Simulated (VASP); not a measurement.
Output of a VASP run:

### OSZICAR
```
       N       E                     dE             d eps       ncg     rms          rms(c)
DAV:   1    -0.173757909362E+03   -0.17376E+03   -0.10400E-02  3464   0.329E-01    0.213E-01
DAV:   2    -0.173900171352E+03   -0.14226E+00   -0.83594E-01  3712   0.298E+00    0.162E+00
DAV:   3    -0.173754809394E+03    0.14536E+00   -0.64035E-01  3896   0.275E+00    0.181E-01
DAV:   4    -0.173755620221E+03   -0.81083E-03   -0.21234E-02  3072   0.385E-01    0.319E-02
DAV:   5    -0.173755769654E+03   -0.14943E-03   -0.18889E-03  2984   0.121E-01    0.157E-02
DAV:   6    -0.173755781426E+03   -0.11771E-04   -0.17119E-04  2792   0.361E-02    0.121E-02
DAV:   7    -0.173755781771E+03   -0.34462E-06   -0.23419E-05  2936   0.134E-02    0.654E-03
DAV:   8    -0.173755782313E+03   -0.54247E-06   -0.37699E-06  1872   0.820E-03
   1 F= -.17375578E+03 E0= -.17375351E+03  d E =-.681042E-02
```

OUTCAR:
```
------------------------ aborting loop because EDIFF is reached ----------------------------------------
  FORCE on cell =-STRESS in cart. coord.  units (eV):
  Direction    XX          YY          ZZ          XY          YZ          ZX
  --------------------------------------------------------------------------------------
  Total      -11.5604821     -6.8666381     -0.7758588      1.0550971      0.0000000      0.0000000
  in kB      -31.8668137    -18.9280926     -2.1386779      2.9084066      0.0000000      0.0000000
  external PRESSURE =     -17.6445281 kB  Pullay stress =       0.0000000 kB
  volume of cell :      581.23
      direct lattice vectors                 reciprocal lattice vectors
     6.302833643  0.000000000  0.000000000     0.158658796 -0.112188704  0.000000000
     3.151416822  4.456776689  0.000000000     0.000000000  0.224377408  0.000000000
     0.000000000  0.000000000 20.691461518     0.000000000  0.000000000  0.048329114
 POSITION                                       TOTAL-FORCE (eV/Angst)
 -----------------------------------------------------------------------------------
      6.31258      2.22658      7.09637        -0.005918     -0.009725     -0.008292
      3.15363      2.22217      7.09995        -0.010810      0.006722      0.001556
      4.72491      0.00622      7.09995         0.010810     -0.006722      0.001556
      1.56597      0.00181      7.09637         0.005918      0.009725     -0.008292
      3.16079      4.45376      9.22014        -0.000872     -0.006511      0.002750
      6.30949      4.45597      9.21955        -0.004202     -0.005644      0.017753
      7.86917      2.23140      9.22014         0.000872      0.006511      0.002750
      4.72047      2.22919      9.21955         0.004202      0.005644      0.017753
      6.30883      2.19423     11.47174         0.000942     -0.008801     -0.005020
      3.15038      2.24890     11.48118         0.011963      0.004165     -0.015837
      7.87958      4.43626     11.48118        -0.011963     -0.004165     -0.015837
      1.56971      0.03416     11.47174        -0.000942      0.008801     -0.005020
      3.21379      4.38169     13.73508         0.020466     -0.014118      0.000811
      6.38126      4.40163     13.55526        -0.015666     -0.000948      0.008324
      7.81616      2.30347     13.73508        -0.020466      0.014118      0.000811
      4.64870      2.28354     13.55526         0.015666      0.000948      0.008324
      0.78785      1.11419     15.11219         0.000000     -0.000000     -0.004090
 -----------------------------------------------------------------------------------
    total drift:                                0.000000     -0.000000     -0.000453
  FREE ENERGIE OF THE ION-ELECTRON SYSTEM (eV)
  ---------------------------------------------------
  free  energy   TOTEN  =      -173.7557823130 eV

  energy  without entropy=     -173.7489718887  energy(sigma->0) =     -173.75351217

 total charge

# of ion       s       p       d       tot
------------------------------------------
    1        0.514   0.410   4.296   5.221
    2        0.515   0.411   4.297   5.223
    3        0.515   0.411   4.297   5.223
    4        0.514   0.410   4.296   5.221
    5        0.529   0.562   4.347   5.439
    6        0.527   0.561   4.343   5.432
    7        0.529   0.562   4.347   5.439
    8        0.527   0.561   4.343   5.432
    9        0.522   0.554   4.324   5.400
   10        0.529   0.560   4.335   5.424
   11        0.529   0.560   4.335   5.424
   12        0.522   0.554   4.324   5.400
   13        0.513   0.515   4.337   5.366
   14        0.514   0.408   4.365   5.287
   15        0.513   0.515   4.337   5.366
   16        0.514   0.408   4.365   5.287
   17        1.614   3.356   0.000   4.970
--------------------------------------------------
tot          9.939  11.321  69.291  90.551
```
(Selected blocks of OUTCAR.)

**POSCAR**
```
Mo16O
1
    6.3028336435     0.0000000000     0.0000000000
    3.1514168217     4.4567766887     0.0000000000
    0.0000000000     0.0000000000    20.6914615183
Mo O
16 1
Direct
  0.7517490029   0.4995933405   0.3429613208
  0.2510487668   0.4986050870   0.3431342600
  0.7489512332   0.0013949130   0.3431342600
  0.2482509971   0.0004066595   0.3429613208
  0.0018247155   0.9993236100   0.4456013493
  0.5011468172   0.9998196829   0.4455728770
  0.9981752845   0.5006763900   0.4456013493
  0.4988531828   0.5001803171   0.4455728770
  0.7547842279   0.4923349193   0.5544192499
  0.2475342133   0.5046030023   0.5548752468
  0.7524657867   0.9953969977   0.5548752468
  0.2452157721   0.0076650807   0.5544192499
  0.0183205701   0.9831522732   0.6638040691
  0.5186297157   0.9876262858   0.6551136922
  0.9816794299   0.5168477268   0.6638040691
  0.4813702843   0.5123737142   0.6551136922
  0.0000000000   0.2500000000   0.7303588700
```

Q: Reconstruct the remaining input files.

A: Several could match; the one computed here: the input of the run itself, PBE GGA, plane waves, VASP's PBE PAW potentials (set 64).

**INCAR**
```
SYSTEM = Mo16O
PREC = Normal
ENCUT = 400
EDIFF = 1E-6
NELM = 100
ALGO = Normal
LREAL = .FALSE.
LASPH = .TRUE.
ISMEAR = 1
SIGMA = 0.1
GGA = PE
LMAXMIX = 4
LWAVE = .FALSE.
LCHARG = .FALSE.
NELMIN = 4
LDIPOL = .TRUE.
IDIPOL = 3
DIPOL = 0.5 0.5 0.5
LVHAR = .TRUE.
LORBIT = 11
```

### KPOINTS
```
K-points
0
gamma
5 6 1
0 0 0
```

POTCAR, in this order: Mo O (PBE.64 set). Program: vasp_std. Read from the step before: WAVECAR.

At this cut-off the stress carries a Pulay error, which pulls relaxed volumes low.

The cell is a thin slab with vacuum, built from Mo (bcc): (110) face, O adsorbed.
